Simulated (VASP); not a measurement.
The input files of a VASP run:

File KPOINTS:
```
Automatic mesh
0
Gamma
7 7 4
0 0 0
```

POSCAR:
```
Te
1
    3.4271740000     0.0000000000     0.0000000000
   -1.7135870000     2.9680200000     0.0000000000
    0.0000000000     0.0000000000     5.5643390000
Te
2
Direct
  0.3333330000   0.6666670000   0.2500000000
  0.6666670000   0.3333330000   0.7500000000
```

### INCAR
```
SYSTEM = Te
PREC = Accurate
ENCUT = 400
EDIFF = 1E-6
NELM = 100
ALGO = Normal
LREAL = .FALSE.
LASPH = .TRUE.
ISMEAR = 1
SIGMA = 1.0
GGA = PE
LMAXMIX = 4
LWAVE = .FALSE.
LCHARG = .FALSE.
ISIF = 2
```

POTCAR, in this order: Te (PBE.64 set). Program: vasp_std.

Output

standard output:
```
 POSCAR found type information on POSCAR Te
 POSCAR found :  1 types and       2 ions
 Reading from existing POTCAR
 Reading from existing POTCAR
 LDA part: xc-table for (Slater+PW92), standard interpolation
 POSCAR, INCAR and KPOINTS ok, starting setup
 WAVECAR not read
 entering main loop
       N       E                     dE             d eps       ncg     rms          rms(c)
DAV:   1     0.404243284205E+02    0.40424E+02   -0.41066E+03   480   0.798E+02
DAV:   2    -0.363559110417E+01   -0.44060E+02   -0.42897E+02   780   0.120E+02
DAV:   3    -0.545107080380E+01   -0.18155E+01   -0.17663E+01   568   0.290E+01
DAV:   4    -0.547177498044E+01   -0.20704E-01   -0.20698E-01   536   0.378E+00
DAV:   5    -0.547207452674E+01   -0.29955E-03   -0.29954E-03   544   0.474E-01    0.903E+00
DAV:   6    -0.546761608561E+01    0.44584E-02   -0.61288E-03   522   0.512E-01    0.558E+00
DAV:   7    -0.546666894777E+01    0.94714E-03   -0.13221E-02   508   0.752E-01    0.277E-01
DAV:   8    -0.546660169962E+01    0.67248E-04   -0.41509E-04   532   0.151E-01    0.530E-02
DAV:   9    -0.546659966501E+01    0.20346E-05   -0.79976E-06   546   0.254E-02    0.228E-02
DAV:  10    -0.546659739046E+01    0.22745E-05   -0.14673E-06   340   0.822E-03    0.260E-02
DAV:  11    -0.546659671079E+01    0.67967E-06   -0.19103E-07   270   0.417E-03
   1 F= -.54665967E+01 E0= -.54488963E+01  d E =-.531013E-01
```

OUTCAR:
```
------------------------ aborting loop because EDIFF is reached ----------------------------------------
  FORCE on cell =-STRESS in cart. coord.  units (eV):
  Direction    XX          YY          ZZ          XY          YZ          ZX
  --------------------------------------------------------------------------------------
  Total        0.5283965      0.5283966     -0.9919980      0.0000000      0.0000000      0.0000000
  in kB       14.9573252     14.9573277    -28.0804987      0.0000000      0.0000000      0.0000000
  external PRESSURE =       0.6113848 kB  Pullay stress =       0.0000000 kB
  volume of cell :       56.60
      direct lattice vectors                 reciprocal lattice vectors
     3.427174000  0.000000000  0.000000000     0.291785594  0.168462477  0.000000000
    -1.713587000  2.968020000  0.000000000     0.000000000  0.336924953  0.000000000
     0.000000000  0.000000000  5.564339000     0.000000000  0.000000000  0.179715866
 POSITION                                       TOTAL-FORCE (eV/Angst)
 -----------------------------------------------------------------------------------
     -0.00000      1.97868      1.39108        -0.000000      0.000000      0.000000
      1.71359      0.98934      4.17325         0.000000     -0.000000      0.000000
 -----------------------------------------------------------------------------------
    total drift:                               -0.000181      0.000120      0.000012
  FREE ENERGIE OF THE ION-ELECTRON SYSTEM (eV)
  ---------------------------------------------------
  free  energy   TOTEN  =        -5.4665967108 eV

  energy  without entropy=       -5.4134954358  energy(sigma->0) =       -5.44889629
```
(Selected blocks of OUTCAR.)

Problem. Read input and log: which fault does this run have?
(A) IBRION is misspelt, so VASP ignores the line and takes its default
(B) Methfessel-Paxton smearing was used on a material with a gap
(C) SIGMA is far too large
(D) one atom is typed twice, on or next to the same site

Solution. C, SIGMA is far too large. B doesn't apply, since tellurium in this close-packed hcp cell is a metal at this level, unlike its semiconducting ground-state phase. The run ends without an error. Against the sound run, the energy per atom (σ→0) rises by 0.007 eV/atom; the pressure increases by 0.19 GPa.

To mend it, set ISMEAR = 0, set SIGMA = 0.05.

The mended run (PBE GGA, plane waves, VASP's PBE PAW potentials (set 64)) converges, and its OSZICAR ends with
```
   1 F= -.54644270E+01 E0= -.54629444E+01  d E =-.296529E-02
```

The structure was generated: Te was put into the hcp type (P6_3/mmc), which need not be its known phase. The cell was not relaxed at this level.
